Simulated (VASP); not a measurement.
Calculation: PBEsol GGA, VASP's PBE PAW potentials (set 64) (plane waves; VASP 6.6.1).

VASP ran on this input.

**POSCAR**
```
GaSe
1
    3.7591880866     0.0000000000    -0.0000000000
   -1.8795940433     3.2555524798    -0.0000000000
    0.0000000000     0.0000000000    16.5083629797
Ga Se
4 4
Direct
  0.0000000000   0.0000000000   0.0735453594
  0.0000000000   0.0000000000   0.9264546406
  0.6666670000   0.3333330000   0.4264769567
  0.6666670000   0.3333330000   0.5735230433
  0.6666670000   0.3333330000   0.8557135498
  0.6666670000   0.3333330000   0.1442864502
  0.3333330000   0.6666670000   0.6442560311
  0.3333330000   0.6666670000   0.3557439689
```

File KPOINTS:
```
Automatic mesh
0
Gamma
6 6 2
0 0 0
```

**INCAR**
```
SYSTEM = GaSe
PREC = Accurate
ENCUT = 400
EDIFF = 1E-6
NELM = 100
ALGO = Normal
LREAL = .FALSE.
LASPH = .TRUE.
ISMEAR = 0
SIGMA = 0.05
GGA = PS
LMAXMIX = 4
LWAVE = .FALSE.
LCHARG = .FALSE.
IBRION = 2
ISIF = 3
NSW = 60
EDIFFG = -0.02
```

POTCAR, in this order: Ga_d Se (PBE.64 set). Program: vasp_std.

The resulting files:

OUTCAR:
```
 ion  position               nearest neighbor table
   1  0.000  0.000  0.074-   2 2.43   6 2.46   6 2.46   6 2.46
   2  0.000  0.000  0.926-   1 2.43   5 2.46   5 2.46   5 2.46
   3  0.667  0.333  0.426-   4 2.43   8 2.46   8 2.46   8 2.46
   4  0.667  0.333  0.574-   3 2.43   7 2.46   7 2.46   7 2.46
   5  0.667  0.333  0.856-   2 2.46   2 2.46   2 2.46
   6  0.667  0.333  0.144-   1 2.46   1 2.46   1 2.46
   7  0.333  0.667  0.644-   4 2.46   4 2.46   4 2.46
   8  0.333  0.667  0.356-   3 2.46   3 2.46   3 2.46
  LATTYP: Found a hexagonal cell.
 ALAT       =     3.7591880866
 C/A-ratio  =     4.3914703386
 Subroutine PRICEL returns:
 Original cell was already a primitive cell.
 Subroutine GETGRP returns: Found 12 space group operations
The static configuration has the point symmetry D_3h.
The dynamic configuration has the point symmetry D_3h.
 Subroutine INISYM returns: Found 12 space group operations
 Subroutine IBZKPT returns following result:
 Found     14 irreducible k-points:

 Following reciprocal coordinates:
            Coordinates               Weight
  0.000000  0.000000  0.000000      1.000000
  0.166667  0.000000  0.000000      6.000000
...
```

### OSZICAR
```
       N       E                     dE             d eps       ncg     rms          rms(c)
DAV:   1     0.664465714139E+03    0.66447E+03   -0.29967E+04  1309   0.200E+03
DAV:   2     0.797642275291E+02   -0.58470E+03   -0.56999E+03  1369   0.543E+02
DAV:   3    -0.264760862356E+02   -0.10624E+03   -0.10259E+03  1547   0.168E+02
DAV:   4    -0.335369874614E+02   -0.70609E+01   -0.69963E+01  1470   0.457E+01
DAV:   5    -0.338273061049E+02   -0.29032E+00   -0.28940E+00  1627   0.878E+00    0.763E+00
DAV:   6    -0.333278812379E+02    0.49942E+00   -0.84927E-01  1799   0.147E+01    0.453E+00
DAV:   7    -0.332148643574E+02    0.11302E+00   -0.66325E-01  1534   0.454E+00    0.619E-01
DAV:   8    -0.332171896426E+02   -0.23253E-02   -0.10570E-01  1376   0.329E+00    0.415E-01
DAV:   9    -0.332180090501E+02   -0.81941E-03   -0.10795E-02  1675   0.843E-01    0.129E-01
DAV:  10    -0.332179618437E+02    0.47206E-04   -0.18812E-03  1629   0.248E-01    0.667E-02
DAV:  11    -0.332181067973E+02   -0.14495E-03   -0.49633E-04  1481   0.916E-02    0.235E-02
DAV:  12    -0.332181150877E+02   -0.82904E-05   -0.60623E-05  1459   0.594E-02    0.232E-02
DAV:  13    -0.332181234560E+02   -0.83683E-05   -0.19473E-05  1422   0.277E-02    0.382E-03
DAV:  14    -0.332181231945E+02    0.26154E-06   -0.39241E-06  1423   0.200E-02
   1 F= -.33218123E+02 E0= -.33218123E+02  d E =-.332181E+02
       N       E                     dE             d eps       ncg     rms          rms(c)
DAV:   1    -0.332521381964E+02   -0.34015E-01   -0.54928E-01  1742   0.871E+00    0.109E+00
DAV:   2    -0.332269508645E+02    0.25187E-01   -0.78270E-02  1688   0.398E+00    0.502E-01
DAV:   3    -0.332201465715E+02    0.68043E-02   -0.15179E-02  1771   0.121E+00    0.119E-01
DAV:   4    -0.332197451368E+02    0.40143E-03   -0.36932E-03  1470   0.455E-01    0.905E-02
DAV:   5    -0.332197278843E+02    0.17252E-04   -0.27690E-04  1638   0.178E-01    0.604E-02
DAV:   6    -0.332196735884E+02    0.54296E-04   -0.33304E-04  1758   0.232E-01    0.283E-02
DAV:   7    -0.332196624374E+02    0.11151E-04   -0.77898E-05  1699   0.130E-01    0.122E-02
DAV:   8    -0.332196638969E+02   -0.14595E-05   -0.14210E-05  1617   0.208E-02    0.429E-03
DAV:   9    -0.332196638410E+02    0.55978E-07   -0.55586E-07   810   0.688E-03
   2 F= -.33219664E+02 E0= -.33219664E+02  d E =-.154065E-02
       N       E                     dE             d eps       ncg     rms          rms(c)
DAV:   1    -0.332210310611E+02   -0.13672E-02   -0.21950E-02  1740   0.176E+00    0.217E-01
DAV:   2    -0.332200240248E+02    0.10070E-02   -0.31261E-03  1688   0.760E-01    0.101E-01
DAV:   3    -0.332197424983E+02    0.28153E-03   -0.61194E-04  1729   0.252E-01    0.240E-02
DAV:   4    -0.332197254427E+02    0.17056E-04   -0.15124E-04  1483   0.953E-02    0.177E-02
DAV:   5    -0.332197247956E+02    0.64707E-06   -0.10685E-05  1510   0.323E-02    0.128E-02
DAV:   6    -0.332197221089E+02    0.26867E-05   -0.12215E-05  1267   0.452E-02    0.570E-03
DAV:   7    -0.332197215124E+02    0.59655E-06   -0.33008E-06  1109   0.278E-02
   3 F= -.33219722E+02 E0= -.33219722E+02  d E =-.159832E-02
       N       E                     dE             d eps       ncg     rms          rms(c)
DAV:   1    -0.332211040562E+02   -0.13819E-02   -0.47424E-02  1488   0.162E+00    0.197E-01
DAV:   2    -0.332205217740E+02    0.58228E-03   -0.54969E-03  1715   0.803E-01    0.893E-02
DAV:   3    -0.332203269143E+02    0.19486E-03   -0.65378E-04  1996   0.192E-01    0.314E-02
DAV:   4    -0.332203036040E+02    0.23310E-04   -0.12722E-04  1548   0.737E-02    0.855E-03
DAV:   5    -0.332203038947E+02   -0.29070E-06   -0.95929E-06  1492   0.273E-02
   4 F= -.33220304E+02 E0= -.33220304E+02  d E =-.582382E-03
       N       E                     dE             d eps       ncg     rms          rms(c)
DAV:   1    -0.332205846355E+02   -0.28103E-03   -0.95438E-03  1483   0.732E-01    0.888E-02
DAV:   2    -0.332204660119E+02    0.11862E-03   -0.11004E-03  1716   0.359E-01    0.402E-02
DAV:   3    -0.332204262789E+02    0.39733E-04   -0.13069E-04  2043   0.870E-02    0.139E-02
DAV:   4    -0.332204217900E+02    0.44888E-05   -0.26109E-05  1528   0.335E-02    0.396E-03
DAV:   5    -0.332204218315E+02   -0.41488E-07   -0.17141E-06   927   0.123E-02
   5 F= -.33220422E+02 E0= -.33220422E+02  d E =-.700319E-03
       N       E                     dE             d eps       ncg     rms          rms(c)
DAV:   1    -0.332211582892E+02   -0.73650E-03   -0.37864E-02  1473   0.145E+00    0.177E-01
DAV:   2    -0.332206892858E+02    0.46900E-03   -0.43791E-03  1720   0.717E-01    0.799E-02
DAV:   3    -0.332205322987E+02    0.15699E-03   -0.52387E-04  1999   0.173E-01    0.278E-02
DAV:   4    -0.332205141403E+02    0.18158E-04   -0.10305E-04  1545   0.669E-02    0.772E-03
DAV:   5    -0.332205143590E+02   -0.21869E-06   -0.76708E-06  1444   0.247E-02
   6 F= -.33220514E+02 E0= -.33220514E+02  d E =-.792847E-03
       N       E                     dE             d eps       ncg     rms          rms(c)
DAV:   1    -0.332205818789E+02   -0.67739E-04   -0.40302E-03  1494   0.467E-01    0.571E-02
DAV:   2    -0.332205330361E+02    0.48843E-04   -0.46394E-04  1702   0.232E-01    0.259E-02
DAV:   3    -0.332205163532E+02    0.16683E-04   -0.54879E-05  1967   0.553E-02    0.904E-03
DAV:   4    -0.332205143589E+02    0.19943E-05   -0.10631E-05  1460   0.217E-02    0.245E-03
DAV:   5    -0.332205143524E+02    0.64520E-08   -0.67614E-07   785   0.814E-03
   7 F= -.33220514E+02 E0= -.33220514E+02  d E =-.792840E-03
       N       E                     dE             d eps       ncg     rms          rms(c)
DAV:   1    -0.332205285663E+02   -0.14207E-04   -0.63736E-04  1478   0.186E-01    0.227E-02
DAV:   2    -0.332205208099E+02    0.77564E-05   -0.74157E-05  1707   0.925E-02    0.103E-02
DAV:   3    -0.332205181756E+02    0.26343E-05   -0.79949E-06  1612   0.219E-02    0.351E-03
DAV:   4    -0.332205179332E+02    0.24238E-06   -0.21935E-06   992   0.113E-02
   8 F= -.33220518E+02 E0= -.33220518E+02  d E =-.796421E-03
       N       E                     dE             d eps       ncg     rms          rms(c)
DAV:   1    -0.332216596546E+02   -0.11415E-02   -0.81869E-02  1623   0.207E+00    0.213E-01
DAV:   2    -0.332210846743E+02    0.57498E-03   -0.67334E-03  1625   0.870E-01    0.909E-02
DAV:   3    -0.332208991120E+02    0.18556E-03   -0.92985E-04  1993   0.204E-01    0.313E-02
DAV:   4    -0.332208745292E+02    0.24583E-04   -0.13287E-04  1509   0.617E-02    0.899E-03
DAV:   5    -0.332208747835E+02   -0.25428E-06   -0.10544E-05  1610   0.163E-02    0.211E-03
DAV:   6    -0.332208747962E+02   -0.12707E-07   -0.10323E-06   863   0.759E-03
   9 F= -.33220875E+02 E0= -.33220875E+02  d E =-.356863E-03
```

File OUTCAR:
```
------------------------ aborting loop because EDIFF is reached ----------------------------------------
  FORCE on cell =-STRESS in cart. coord.  units (eV):
  Direction    XX          YY          ZZ          XY          YZ          ZX
  --------------------------------------------------------------------------------------
  Total        0.0912835      0.0912835     -0.1150122      0.0000000      0.0000000      0.0000000
  in kB        0.7310229      0.7310230     -0.9210487      0.0000000      0.0000000      0.0000000
  external PRESSURE =       0.1803324 kB  Pullay stress =       0.0000000 kB
  volume of cell :      200.07
      direct lattice vectors                 reciprocal lattice vectors
     3.743057286 -0.000000000 -0.000000000     0.267161286  0.154245636 -0.000000000
    -1.871528643  3.241582796  0.000000000    -0.000000000  0.308491272 -0.000000000
     0.000000000  0.000000000 16.488776769     0.000000000 -0.000000000  0.060647313
 POSITION                                       TOTAL-FORCE (eV/Angst)
 -----------------------------------------------------------------------------------
     -0.00000      0.00000      1.21361        -0.000000     -0.000000      0.019238
     -0.00000      0.00000     15.27516        -0.000000     -0.000000     -0.019238
      1.87153      1.08053      7.03103         0.000000     -0.000000     -0.019611
      1.87153      1.08053      9.45775         0.000000      0.000000      0.019611
      1.87153      1.08053     14.10075         0.000000     -0.000000     -0.016539
      1.87153      1.08053      2.38803         0.000000     -0.000000      0.016539
     -0.00000      2.16106     10.63224        -0.000000      0.000000      0.016818
     -0.00000      2.16106      5.85654        -0.000000      0.000000     -0.016818
 -----------------------------------------------------------------------------------
    total drift:                               -0.001361      0.000780      0.000000
  FREE ENERGIE OF THE ION-ELECTRON SYSTEM (eV)
  ---------------------------------------------------
  free  energy   TOTEN  =       -33.2208747962 eV

  energy  without entropy=      -33.2208747962  energy(sigma->0) =      -33.22087480

 reached required accuracy - stopping structural energy minimisation
```
(Selected blocks of OUTCAR.)

**CONTCAR**
```
GaSe
   1.00000000000000
     3.7430572861728613   -0.0000000000000000   -0.0000000000000000
    -1.8715286430864306    3.2415827955709622    0.0000000000000000
     0.0000000000000000    0.0000000000000000   16.4887767687062272
  Ga              Se
     4     4
Direct
     0.0000000000000000    0.0000000000000000    0.0736022928844689
     0.0000000000000000    0.0000000000000000    0.9263977071155312
     0.6666669999999968    0.3333330000000032    0.4264129359407735
     0.6666669999999968    0.3333330000000032    0.5735870640592265
     0.6666669999999968    0.3333330000000032    0.8551724177194221
     0.6666669999999968    0.3333330000000032    0.1448275822805779
     0.3333330000000032    0.6666669999999968    0.6448168546048046
     0.3333330000000032    0.6666669999999968    0.3551831453951954
```

**OUTCAR**
```
 val. band max:        2.9510293371   @ k =   0.0000   0.0000   0.0000

 cond. band min:       4.0594133505   @ k =   0.0000   0.0000   0.0000


 Fermi energy:         3.2183185300

 k-point     1 :       0.0000    0.0000    0.0000
  band No.  band energies     occupation
      1     -12.0393      2.00000
      2     -12.0249      2.00000
      3     -11.9072      2.00000
      4     -11.9072      2.00000
      5     -11.8929      2.00000
      6     -11.8929      2.00000
      7     -11.8419      2.00000
      8     -11.8419      2.00000
      9     -11.8415      2.00000
     10     -11.8415      2.00000
     11     -11.8279      2.00000
     12     -11.8279      2.00000
     13     -11.8273      2.00000
     14     -11.8273      2.00000
     15     -11.6990      2.00000
     16     -11.6827      2.00000
     17     -11.6818      2.00000
     18     -11.6818      2.00000
     19     -11.6678      2.00000
     20     -11.6678      2.00000
     21     -11.1695      2.00000
     22     -11.0483      2.00000
     23     -10.9274      2.00000
     24     -10.7996      2.00000
     25      -4.0103      2.00000
     26      -3.7201      2.00000
     27      -1.5480      2.00000
     28      -0.6854      2.00000
     29       1.5579      2.00000
     30       1.7431      2.00000
     31       1.7431      2.00000
     32       1.8069      2.00000
     33       1.8069      2.00000
     34       1.8712      2.00000
     35       1.8712      2.00000
     36       1.9399      2.00000
     37       1.9399      2.00000
     38       2.9510      2.00000
     39       4.0594      0.00000
     40       4.8977      0.00000
     41       5.2977      0.00000
     42       5.3254      0.00000
     43       7.0880      0.00000
     44       7.0880      0.00000
     45       7.1319      0.00000

 k-point     2 :       0.1667    0.0000    0.0000
  band No.  band energies     occupation
      1     -12.0467      2.00000
      2     -12.0322      2.00000
      3     -11.9723      2.00000
...
```

Without a dispersion term in the relaxation, distances and binding between the weakly bound layers, chains or molecules are unreliable, and so is what depends on them.

The structure comes from a computed database's GaSe entry (P-6m2); how it stands against other phases isn't given here. This run relaxes it. Symmetry was kept, so distortions that lower it aren't found. The start is the result of an earlier pass.
